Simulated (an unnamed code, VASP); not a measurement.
# HfO2 in two plane-wave programs, part 2 of 2

One calculation is typed for both programs; each brings its own data sets. How far apart do they land? The structure shown is the end of the unnamed-code relaxation below.

VASP 6.6.1 and the unnamed code.

So far. Step 3 (VASP: single point, PBE, pair 1): The run ends at a pressure of 0.06 GPa, with forces up to 0.21 eV/Å.

## (6) VASP: single point, PBE, pair 2

Level of this step: PBE; plane waves and PAW (Hf_pv, O) (VASP).

The same cell, functional and mesh now go to VASP, with its own data sets.

Contents of INCAR:

```
SYSTEM = HfO2
PREC = Accurate
ENCUT = 520
EDIFF = 1E-06
NELM = 120
ISMEAR = 0
SIGMA = 0.01
LREAL = .FALSE.
ALGO = Normal
GGA = PE
NBANDS = 17
LASPH = .TRUE.
LORBIT = 11
LWAVE = .FALSE.
LCHARG = .FALSE.
ISIF = 2
LDIPOL = .TRUE.
IDIPOL = 3
DIPOL = 0.5 0.5 0.353
LVHAR = .TRUE.
GGA_COMPAT = .FALSE.
EFERMI = MIDGAP
NELMDL = -8
KPAR = 2
```

Contents of POSCAR:

```
HfO2
1.0
    3.2523832784      0.0000000000      0.0000000000
   -1.6261916392      2.7603136111      0.0000000000
    0.0000000000      0.0000000000     28.3080000000
Hf O
1 2
Direct
    0.0000000000      0.0000000000      0.3532570298
    0.3344793864      0.6689587728      0.3880683820
    0.6655206136      0.3310412272      0.3184456776
```

Contents of KPOINTS:

```
Automatic mesh
0
Gamma
9 9 1
0 0 0
```

Potentials, in the order of the species: Hf_pv and O (PBE family, release 64).

The run is started by

```sh
mpirun -np 2 vasp_std
```

Numbers of over 12 decimals in the logs are rounded to 6 here.

Log:

```text
[... set-up lines as in an earlier step ...]
 entering main loop
       N       E                     dE             d eps       ncg     rms          rms(c)
DAV:   1     0.145395058241E+03    0.14540E+03   -0.10279E+04  1058   0.956E+02
DAV:   2    -0.153226732670E+02   -0.16072E+03   -0.15421E+03  1187   0.216E+02
DAV:   3    -0.349936567709E+02   -0.19671E+02   -0.19617E+02  1047   0.815E+01
DAV:   4    -0.352897102568E+02   -0.29605E+00   -0.29542E+00  1251   0.114E+01
[...]
DAV:  24    -0.298239085970E+02   -0.28742E-05   -0.10228E-07   993   0.105E-03    0.439E-04
DAV:  25    -0.298239100632E+02   -0.14662E-05   -0.99277E-09   981   0.486E-04    0.185E-04
DAV:  26    -0.298239104918E+02   -0.42860E-06   -0.26746E-09   829   0.265E-04
   1 F= -.29823910E+02 E0= -.29823910E+02  d E =0.000000E+00
```

OUTCAR, selected parts (step 6):

```text
  Total       -0.3520286      1.1251441     -0.4663348      0.0000000     -0.0128544      0.0000000
  in kB       -2.2193160      7.0933177     -2.9399444      0.0000000     -0.0810387      0.0000000
  external PRESSURE =       0.6446858 kB  Pullay stress =       0.0000000 kB

 POSITION                                       TOTAL-FORCE (eV/Angst)
 -----------------------------------------------------------------------------------
      0.00000      0.00000     10.00000         0.000000      0.000000      0.000000
     -0.00000      1.84654     10.98544         0.000000     -0.006578     -0.213051
      1.62619      0.91378      9.01456         0.000000      0.006578      0.213051
 -----------------------------------------------------------------------------------
    total drift:                               -0.000000     -0.000004     -0.000046

  FREE ENERGIE OF THE ION-ELECTRON SYSTEM (eV)
  ---------------------------------------------------
  free  energy   TOTEN  =       -29.8239104918 eV

  energy  without entropy=      -29.8239104918  energy(sigma->0) =      -29.82391049

[... 1 part as in an earlier step ...]

[... 2 further parts left out ...]
[key lines of the parts left out:]
E-fermi :  -4.1289
```

The run ends at a pressure of 0.06 GPa, with forces up to 0.21 eV/Å.

## (7) Comparison

What differs besides the data sets and the points named for the pairs above, as far as they apply: the data sets hold 38 valence electrons in the unnamed code (on its PAW soft_1 files) and 22 in VASP. Total energies have different zeros and are not compared.

Both answers:

```csv
quantity,unnamed code,VASP,difference
gap on the k mesh (eV),4.844,4.851,-0.007
```

Forces (eV/Å; atoms numbered as in POSCAR):

```csv
atom,"unnamed code x, y, z","VASP x, y, z"
Hf1,"0.000, 0.000, 0.000","0.000, 0.000, 0.000"
O2,"0.000, 0.000, 0.000","0.000, -0.007, -0.213"
O3,"0.000, 0.000, 0.000","0.000, 0.007, 0.213"
```

The forces differ by 100 meV/Å r.m.s., where the r.m.s. force is 0.000 eV/Å in the unnamed code and 0.100 eV/Å in VASP: the atoms lie near their places of rest in the unnamed code, so a percentage would say little (all taken over all components). A gap on the mesh is an upper bound, since the band edges may lie between its points; neither run holds spin-orbit coupling, which can move the band edges of a compound of Hf. Where the cell holds vacuum, a pressure given here is an average over it and none of the material.

## (8) the unnamed code: relaxation, PBE

This run makes the geometry at which the two programs are then compared.

The structure compared here is the end of the unnamed-code relaxation.

Contents of input.yaml:

```yaml
crystal:
  lattice:
    - [3.2198594457, 0.0, 0.0]
    - [-1.6099297228, 2.816646542, 0.0]
    - [0.0, 0.0, 28.308]
  atoms:
    - { symbol: Hf, position: [0.0, 0.0, 0.3532570298] }
    - { symbol: O, position: [0.3333333333, 0.6666666667, 0.3875245385] }
    - { symbol: O, position: [0.6666666667, 0.3333333333, 0.3189895211] }
  periodic: [true, true, false]
kpoints:
  mp_grid: { grid: [9, 9, 1] }
hamiltonian:
  xc: pbe
  pseudopotentials: { kind: paw, paw: { folder: soft_1 } }
scf:
  occupations: { method: fixed }
output:
  forces: true
  stress: true
  eigenvalues: true
relax:
  adjacent_minimum: "off"
  f_tol: 0.001
  max_steps: 60
```

The run is started by

```sh
dft run input.yaml --threads 4 --pin off --max-ram 16384MiB --backend cpu --events-out ev --progress --plain --runs-dir out
```

Log:

```text
[...]
Crystal: 3 atoms, lattice volume = 256.731 Å³
Basis set: ecut = 420 eV, 5099 PW (Γ), exchange–correlation on 48×48×384 points (8 copies of the dense FFT grid, shifted against one another)
Bands: 23, of which v1, the nominal top of the filled ones, is band 19 counted from 1 (18 counted from 0)
Symmetry: 4 space group operations
[...]
--- Relaxed structure (5 steps of the walk, 5 accepted, 0 SCFs on fresh bases) ---
  F+E_penalty+E_count = -16861.83737000 eV   max|allowed force component| = 3.997e-5 eV/Å
  cell:  # Å, volume = 256.7311 Å³
    - [3.2198594457, -2.8578842661132887e-11, 0.0]
    - [-1.609929722825, 2.816647, 0.0]
    - [0.0, 0.0, 28.308]
  atoms:
    - { symbol: Hf, position: [0, 0, 0.353257] }
    - { symbol: O, position: [0.332842, 0.665684, 0.387794] }
    - { symbol: O, position: [0.667158, 0.334316, 0.318720] }
[key lines of the parts left out:]
SCF converged after 4 iterations
Free energy (F): -16861.837370 eV
Fermi energy:    -7.901875 eV
P = ½ c Tr σ = 1.0162 N/m
```

Run time: 14 s. Hardware: 4 threads of Arm Neoverse V1, shared host; peak memory 0.6 GiB.

## (9) VASP: single point, PBE, pair 3

The same cell, functional and mesh now go to VASP, with its own data sets.

INCAR is that of step 6.

Contents of POSCAR:

```
HfO2
1.0
    3.2198594457      0.0000000000      0.0000000000
   -1.6099297228      2.8166465420      0.0000000000
    0.0000000000      0.0000000000     28.3080000000
Hf O
1 2
Direct
    0.0000000000      0.0000000000      0.3532570298
    0.3328421566      0.6656843133      0.3877943207
    0.6671578433      0.3343156867      0.3187197389
```

KPOINTS is that of step 6.

The run is started by

```sh
mpirun -np 2 vasp_std
```

Log:

```text
[... set-up lines as in an earlier step ...]
 entering main loop
       N       E                     dE             d eps       ncg     rms          rms(c)
DAV:   1     0.148843995310E+03    0.14884E+03   -0.10100E+04  1058   0.948E+02
DAV:   2    -0.146033832246E+02   -0.16345E+03   -0.15593E+03  1179   0.217E+02
DAV:   3    -0.350051970167E+02   -0.20402E+02   -0.20344E+02   994   0.825E+01
DAV:   4    -0.353570378678E+02   -0.35184E+00   -0.35092E+00  1271   0.120E+01
[...]
DAV:  24    -0.298342160812E+02   -0.23198E-05   -0.73230E-08  1025   0.945E-04    0.420E-04
DAV:  25    -0.298342175933E+02   -0.15121E-05   -0.95848E-09   938   0.460E-04    0.286E-04
DAV:  26    -0.298342180398E+02   -0.44655E-06   -0.30222E-09   829   0.256E-04
   1 F= -.29834218E+02 E0= -.29834218E+02  d E =0.000000E+00
```

OUTCAR, selected parts (step 9):

```text
  Total        0.1659053     -0.5791052     -0.4552011     -0.0000000      0.0067518      0.0000000
  in kB        1.0353624     -3.6140120     -2.8407656     -0.0000000      0.0421358      0.0000000
  external PRESSURE =      -1.8064717 kB  Pullay stress =       0.0000000 kB

 POSITION                                       TOTAL-FORCE (eV/Angst)
 -----------------------------------------------------------------------------------
      0.00000      0.00000     10.00000        -0.000000      0.000000      0.000000
     -0.00000      1.87500     10.97768         0.000000      0.003590     -0.208930
      1.60993      0.94165      9.02232        -0.000000     -0.003590      0.208930
 -----------------------------------------------------------------------------------
    total drift:                                0.000000     -0.000003     -0.000025

  FREE ENERGIE OF THE ION-ELECTRON SYSTEM (eV)
  ---------------------------------------------------
  free  energy   TOTEN  =       -29.8342180398 eV

  energy  without entropy=      -29.8342180398  energy(sigma->0) =      -29.83421804

[... 1 part as in an earlier step ...]

[... 2 further parts left out ...]
[key lines of the parts left out:]
E-fermi :  -4.0922
```

The run ends at a pressure of -0.18 GPa, with forces up to 0.21 eV/Å.

## (10) Comparison

What differs besides the data sets and the points named for the pairs above, as far as they apply: the data sets hold 38 valence electrons in the unnamed code (on its PAW soft_1 files) and 22 in VASP. Total energies have different zeros and are not compared.

Both answers:

```csv
quantity,unnamed code,VASP,difference
gap on the k mesh (eV),4.862,4.868,-0.006
```

Forces (eV/Å; atoms numbered as in POSCAR):

```
atom      unnamed x, y, z          VASP x, y, z
 Hf1  0.000, 0.000, 0.000   0.000, 0.000, 0.000
  O2  0.000, 0.000, 0.000  0.000, 0.004, -0.209
  O3  0.000, 0.000, 0.000  0.000, -0.004, 0.209
```

The forces differ by 99 meV/Å r.m.s., where the r.m.s. force is 0.000 eV/Å in the unnamed code and 0.099 eV/Å in VASP: the atoms lie near their places of rest in the unnamed code, so a percentage would say little (all taken over all components). A gap on the mesh is an upper bound, since the band edges may lie between its points; neither run holds spin-orbit coupling, which can move the band edges of a compound of Hf. Where the cell holds vacuum, a pressure given here is an average over it and none of the material.

## (11) Results

```json
{
 "r.m.s. force difference (single point, PBE, pair 1)": "100 meV/Å",
 "r.m.s. force difference (single point, PBE, pair 2)": "100 meV/Å",
 "r.m.s. force difference (single point, PBE, pair 3)": "99 meV/Å"
}
```

What this shows: The r.m.s. force difference is 100 meV/Å (single point, PBE, pair 1), beyond the 12 meV/Å picked in this series as the mark of a large difference. The data sets hold unlike numbers of valence electrons (38 in the unnamed code and 22 in VASP), so part of the differences may come from the potentials. What causes the difference of the single point, PBE, pair 1 pair stays open here. What causes the difference of the single point, PBE, pair 2 pair stays open here. What causes the difference of the single point, PBE, pair 3 pair stays open here. 14 further pairs of this series are not shown here. How closely two codes agree says nothing of how well the functional describes the real material.

[Lines on the potential files, build, host, timing and source positions are cut from VASP's logs without a mark.]

[Logs are printed without paths, hosts, clocks, repeated set-up lines and the standing remarks that a program may print on its own settings, such as how far it seeks lower states.]

[Hosts, paths, dates, database ids (printed as entryN), source tags and the programs' standing remarks are cut or masked in the printed files.]

[VASP runs that did not converge can be left out without a line of their own.]
